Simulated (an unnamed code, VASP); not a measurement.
## Cross-check of TaSeS (1T-TaSSe bilayer, like faces together) between VASP and the unnamed code

Aim: how closely do two programs agree when they are given the same cell, functional and k mesh? The structure shown is the end of the unnamed-code relaxation below.

Program: the unnamed code. Level of theory: plane waves, with VASP 6.6.1 beside it; single point at PBE with D3(BJ). Results are calculated unless marked as measured.

### 1. Starting point

The cell holds 6 atoms: 2 Se, 2 Ta and 2 S. Cell: a = 3.393 Å, b = 3.393 Å, c = 51.449 Å, α = 90.0°, β = 90.0°, γ = 120.0°. Vacuum lies along c.

### 2. The unnamed code: relaxation, PBE with D3(BJ)

The unnamed code runs on its default PAW (the set named soft_2) files.

This run makes the geometry at which the two programs are then compared.

Contents of input.yaml:

```yaml
crystal:
  lattice:
    - [3.405, 0.0, 0.0]
    - [-1.7025, 2.9488164999, 0.0]
    - [0.0, 0.0, 51.4490768303]
  atoms:
    - { symbol: Se, position: [0.6666666667, 0.3333333333, 0.4003959112] }
    - { symbol: Ta, position: [0.0, 0.0, 0.4377721496], spin: 1.0 }
    - { symbol: S, position: [0.3333333333, 0.6666666667, 0.4708449579] }
    - { symbol: Se, position: [0.0, 0.0, 0.5996040888] }
    - { symbol: Ta, position: [0.3333333333, 0.6666666667, 0.5622278504], spin: 1.0 }
    - { symbol: S, position: [0.6666666667, 0.3333333333, 0.5291550421] }
  periodic: [true, true, false]
magnetization:
  spin_polarized: true
kpoints:
  mp_grid: { grid: [12, 12, 1] }
hamiltonian:
  xc: pbe
  dispersion: d3bj
scf:
  occupations: { method: fermi_dirac, width: 0.05 }
  convergence: { dr2_threshold: 1.0e-09 }
relax:
  f_tol: 0.004
  max_steps: 90
  cell: {}
output:
  write_potential: true
  write_density: true
  volumetric_format: npy
```

The run is started by

```bash
$ dft run input.yaml --threads 4 --pin off --max-ram 12288MiB --backend cpu --events-out ev --progress --plain --runs-dir out
```

Numbers of over 12 decimals in the logs are rounded to 6 here.

The program printed:

```text
Warning: relax.cell: scf.convergence.dr2_threshold = 1e-9 eV is looser than the 1.46332500494e-10 eV advised for a relaxation that steers and ends on the stress (1e-10 eV for each atom of the cell: 6, times the square of relax.cell.stress_2d_tol = 0.05 N/m over 20.2 Å (the atoms' height at the walk's start and 5 Å past either face), 2.469e-2 GPa, over a crystal's default 0.05). What an SCF threshold leaves in a stress goes as its square root, and in the free energy as the threshold itself, and one threshold admits the most on a small cell: [figures from the program's tests cut] Set scf.convergence.dr2_threshold to 1.46332500494e-10 eV or tighter. [rest of the remark cut]
Engine: dft, x86_64-unknown-linux-gnu
Pseudopotentials: kind: paw
Pseudopotential: Se, paw, valence charge 16, recommended cutoff 420 eV (normal), Se.paw
Pseudopotential: Ta, paw, valence charge 13, recommended cutoff 420 eV (normal), Ta.paw
Pseudopotential: S, paw, valence charge 6, recommended cutoff 420 eV (normal), S.paw
Functional definition: PBE
  parameter kappa = 0.804
  parameter beta = 0.066725
  exchange = pbe_x(kappa = kappa, mu = beta*pi^2/3)
  correlation = pbe_c(beta = beta)
Crystal: 6 atoms, lattice volume = 516.586 Å³
Basis set: ecut = 420 eV, 10131 PW (Γ), exchange–correlation on 48×48×720 points (8 copies of the dense FFT grid, shifted against one another)
Bands: 44, of which v1, the nominal top of the filled ones, is band 35 counted from 1 (34 counted from 0)
Symmetry: 6 space group operations
Space group: P3m1 (ITA 156), of the structure as read, at distance tolerance 8.0e-5 Å
Magnetic group: BNS 156.49 (UNI 1279), of the structure as read, at distance tolerance 8.0e-5 Å
k-points: 19 of 144 (time reversal used)
Non-local potential: Se, projectors of the file, l = 0: 2, l = 1: 2, l = 2: 3, l = 3: 1
Non-local potential: Ta, projectors of the file, l = 0: 3, l = 1: 2, l = 2: 2, l = 3: 1
Non-local potential: S, projectors of the file, l = 0: 2, l = 1: 2, l = 2: 2
PAW form: soft (Blöchl's): semilocal exchange-correlation on the pseudo side does not see the compensation charge
PAW one-centre angular grid: Se, 590 points (default); XC on 64 Gauss nodes
PAW one-centre angular grid: Ta, 590 points (default); XC on 64 Gauss nodes
PAW one-centre angular grid: S, 110 points (default); XC on 64 Gauss nodes
Initial density: superposition of atomic densities (neutral atoms: chi_scale 0, normalization atom)
Starting moments: Σ|m| = 2 μB on 2 of 6 sites
Initial wavefunctions: pseudopotential atomic-orbital guess
Functional: x = pbe(κ = 0.804, μ = 0.219515), c = pbe(β = 0.066725)
SCF iter   1: F=—  HF=-32613.894652 eV  |F-HF|=—  |Δ(HF+E_count)|=         —  Δρ=1.24e-2 (↑1.24e-2 ↓9.28e-3)  dr2=3.62e0  dr2_m=8.01e-2  M=0.921 μB ∫|m|=1.254 μB  β_m=0.30  ethr=3.10e-3  ⟨swp⟩=13.1  Hψ=9634  notcnv=0
Mixer restart at iter 1: flushing history
preconditioner: auto → LDOS  [metal: Δε(μ)=0.003 eV  Ē_g=8.196 eV  σ=0.050 eV  W_gap=0.02  n_scr=32 (ndim 8)  ℏωp=9.5 eV  f_vac=0.724  D(μ)=3.24/eV (n_scr^D=16)]
spin=Collinear: LDOS preconditioning applied to the charge; magnetization (m = ρ↑ − ρ↓) channel mixes plain (no charge-response kernel on spin).
SCF iter   2: F=—  HF=-32613.325576 eV  |F-HF|=—  |Δ(HF+E_count)|=   5.69e-1  Δρ=8.63e-3 (↑8.63e-3 ↓6.20e-3)  dr2=1.56e0  dr2_m=4.72e-2  M=0.824 μB ∫|m|=1.158 μB  β_m=0.54  ethr=3.10e-3  ⟨swp⟩=2.6  Hψ=2605  notcnv=0  defer=84
SCF iter   3: F=—  HF=-32613.138797 eV  |F-HF|=—  |Δ(HF+E_count)|=   1.87e-1  Δρ=2.28e-3 (↑2.28e-3 ↓2.03e-3)  dr2=3.31e-2  dr2_m=9.30e-3  M=0.530 μB ∫|m|=0.824 μB  β_m=0.69  ethr=2.23e-3  ⟨swp⟩=4.1  Hψ=3406  notcnv=0  defer=84
SCF iter   4: F=—  HF=-32613.209529 eV  |F-HF|=—  |Δ(HF+E_count)|=         —  Δρ=2.09e-3 (↑2.09e-3 ↓1.66e-3)  dr2=5.37e-3  dr2_m=1.62e-2  M=0.170 μB ∫|m|=0.337 μB  β_m=0.69  ethr=4.73e-5  ⟨swp⟩=3.4  Hψ=3722  notcnv=0  defer=85
SCF iter   5: F=—  HF=-32613.212132 eV  |F-HF|=—  |Δ(HF+E_count)|=   2.60e-3  Δρ=9.71e-4 (↑8.80e-4 ↓9.71e-4)  dr2=2.41e-4  dr2_m=4.02e-3  M=0.094 μB ∫|m|=0.199 μB  β_m=0.84  ethr=7.66e-6  ⟨swp⟩=3.0  Hψ=3388  notcnv=0  defer=85
SCF iter   6: F=—  HF=-32613.215072 eV  |F-HF|=—  |Δ(HF+E_count)|=   2.94e-3  Δρ=1.87e-4 (↑1.87e-4 ↓1.63e-4)  dr2=1.05e-4  dr2_m=1.37e-4  M=0.019 μB ∫|m|=0.045 μB  β_m=0.91  ethr=3.44e-7  ⟨swp⟩=4.7  Hψ=4500  notcnv=0  defer=81
[...]
SCF iter   2: F=—  HF=-32614.380356 eV  |F-HF|=—  |Δ(HF+E_count)|=   1.18e-4  Δρ=8.36e-7 (↑8.23e-7 ↓8.36e-7)  dr2=3.41e-9  dr2_m=1.77e-11  M=-0.000 μB ∫|m|=0.000 μB  β_m=0.53  ethr=1.87e-11  ⟨swp⟩=5.6  Hψ=6155  notcnv=0
SCF iter   3: F=—  HF=-32614.380356 eV  |F-HF|=—  |Δ(HF+E_count)|=   3.21e-9  Δρ=3.92e-7 (↑3.81e-7 ↓3.92e-7)  dr2=3.85e-10  dr2_m=1.07e-11  M=-0.000 μB ∫|m|=0.000 μB  β_m=0.68  ethr=4.88e-12  ⟨swp⟩=3.7  Hψ=3502  notcnv=0
SCF iter   4: F=-32614.380356 eV  HF=-32614.380356 eV  |F-HF|=2.40e-10  |Δ(HF+E_count)|=   1.55e-9  Δρ=3.73e-8 (↑3.73e-8 ↓3.30e-8)  dr2=6.25e-12  dr2_m=1.61e-12  M=-0.000 μB ∫|m|=0.000 μB  ethr=1.00e-12  ⟨swp⟩=13.0  Hψ=12937  notcnv=0
the starting moments were not kept: the SCF closed with an absolute magnetisation of 8.0e-6 μB, where they sum to 2 μB in size (2 sites). That is at most 0.1 of that sum. Measured as dr2_m measures the in/out step, that magnetisation stands 3.9e-12 eV from none, at or under the dr2_threshold of 1.0e-9 eV: it is no larger than a step whose dr2_m would equal this threshold.
SCF 7 converged in 4 iterations: F = -32614.380356 eV  dr2 = 6.25e-12
relax step   7: F+E_penalty+E_count = -32614.38035603 eV  Δ(F+E_penalty+E_count) = +1.465e-4 eV  max|allowed force component| = 2.447e-3 eV/Å  Δτ_max = 0.0000 Å  P = -0.006 N/m  Ω = 512.808 Å³  fix = [c, alpha, beta]  reactions: c -0.000 N/m  stress off target by 5.57e-3 N/m on what of the cell is left free  SCF on the basis re-selected at this cell (its energy is not comparable with the rows above)  (4 SCF iters)
basis re-selected at this cell: Δ(F+E_penalty+E_count) = +1.465e-4 eV, ΔP = +0.003 N/m vs the last step (what re-selecting the basis moved, of the pressure what is left beyond the Pulay correction that the steps carried, after the strain that the cell walked since its last selection, with what the two solves' SCF thresholds leave and, on support functions, any second-order correction that the steps lacked; it is no m [...]
WARN: The output density's exchange-correlation potential varies sharply where the density is thin. Do not read a vacuum level from v_tot or v_xc, or from such a field of the output density. On a cell that repeats whose density bears no net charge and no dipole along the vacuum's axis use v_es (v_loc + v_h of the components); under efield.dipole_correction with no amplitude use v_es + v_field, which holds any externa [...]
SCF converged after 4 iterations
Magnetization: -0.0000 μB (35.0000 up, 35.0000 down)
Absolute magnetization: 0.0000 μB (∫|ρ↑−ρ↓|, with the PAW one-centre terms)
Spin contamination: 0.0000 ħ² per cell (⟨S²⟩ above its minimum at these occupations)
Per-site moments (μB) at R_I (Å): [(3.2532575976299355e-7, 1.071773), (-1.698314321836804e-6, 1.017215), (-2.7600859877816962e-9, 1.017215), (2.8597150436320234e-7, 1.071704), (-1.7125880993225667e-6, 1.017685), (-5.096103438306307e-9, 1.017685)]
Free energy (F): -32614.380356 eV
Harris-Foulkes:  -32614.380356 eV  (|F-HF|=2.40e-10)
Internal energy: -32614.352021 eV  (E = F + TS)
E sigma→0 (E₀):  -32614.366188 eV
Entropy (-TS):   -0.028335 eV (-4.723 meV/atom)
Fermi energy:    -4.608639 eV
--- Per-component energies (eV) ---
  E_band       = -2177.614646
  E_kinetic    = 1184.340137
  E_local      = -392778.252051  (includes V_loc(G=0)·N_el)
  E_nonlocal   = -1106.171078
  E_hartree    = 195550.745946
  E_xc         = -841.058372
  E_vxc        = -781.293655  (∫ρ·V_xc dr)
  E_paw        = -21816.179034  (= ΣΔE_a)
  E_vpaw       = 202.270800  (= ΣTr[D̂ρ^β])
  E_aug_tail   = -0.000867  (compensation charges beyond the density's cutoff)
  E_ewald      = 187194.401804
  E_disp       = -2.178508  (pairwise vdW)
  E_smearing   = -0.028335  (= −TS)
  E_closure    = -0.000000  (closes the sum)
  Σ components = -32614.380356   (vs F -32614.380356, Δ=0.00e0)
--- Forces (eV/Å), atoms counted from 1 ---
  atom   1  Se    -0.00000000     0.00000000     0.00213242
  atom   2  Ta     0.00000000    -0.00000000     0.00239581
  atom   3  S      0.00000000     0.00000000    -0.00075996
  atom   4  Se    -0.00000000     0.00000000    -0.00244723
  atom   5  Ta     0.00000000    -0.00000000    -0.00196392
  atom   6  S      0.00000000    -0.00000000     0.00064298
  max |Σ_I F_I| component: 1.02e-7 eV/Å
--- 2D stress c σ (N/m, compression-positive) ---
       -0.005575       0.000000      -0.000000
       -0.000000      -0.005575       0.000000
       -0.000000       0.000000      -0.000000
  P = ½ c Tr σ = -0.0056 N/m
--- Band table (eV; the first three rows and the last of 38) ---
  k-point 0 ↑: bands = [... 31 lower, -4.9112, -4.8209, -4.8209, -4.5557, -4.4324, -4.4324, -4.4134, -4.4134, ... 5 higher]
  k-point 1 ↑: bands = [... 31 lower, -5.7623, -5.4066, -5.3273, -4.5661, -4.3572, -3.9840, -3.9321, -3.8859, ... 5 higher]
  k-point 2 ↑: bands = [... 31 lower, -6.4154, -5.9366, -5.8638, -4.7723, -4.6591, -3.6162, -3.3707, -3.3110, ... 5 higher]
  k-point 18 ↓: bands = [... 31 lower, -8.0874, -8.0725, -7.7750, -3.2654, -3.2115, -3.1926, -3.0743, -3.0477, ... 5 higher]
  the weakly bound empty levels are not read free of the cell's end (no_gap_told)
--- Relaxed structure (6 steps of the walk, 6 accepted, 1 SCFs on fresh bases) ---
  F+E_penalty+E_count = -32614.38035603 eV   max|allowed force component| = 2.447e-3 eV/Å   (the final SCF, on the basis selected at the relaxed cell)
  cell:  # Å, volume = 512.8079 Å³
    - [3.392526, 0.0, 0]
    - [-1.696263, 2.938014, 0]
    - [0, 0, 51.4490768303]
  atoms:
    - { symbol: Se, position: [0.666667, 0.333333, 0.410360] }
    - { symbol: Ta, position: [1.1175710007731545e-17, 0, 0.443542] }
    - { symbol: S, position: [0.333333, 0.666667, 0.472662] }
    - { symbol: Se, position: [-1.9283570863545267e-17, 0, 0.589649] }
    - { symbol: Ta, position: [0.333333, 0.666667, 0.556472] }
    - { symbol: S, position: [0.666667, 0.333333, 0.527316] }
```

The job ended after 2.1 min (4 threads of Intel Xeon Platinum 8375C at 2.90GHz (Ice Lake), shared host; peak memory 1.4 GiB).

[end of part 1 of 2]

[Lines on the potential files, build, host, timing and source positions are cut from VASP's logs without a mark.]

[Logs are printed without paths, hosts, clocks, repeated set-up lines and the standing remarks that a program may print on its own settings, such as how far it seeks lower states.]

[Hosts, paths, dates, database ids (printed as entryN), source tags and the programs' standing remarks are cut or masked in the printed files.]
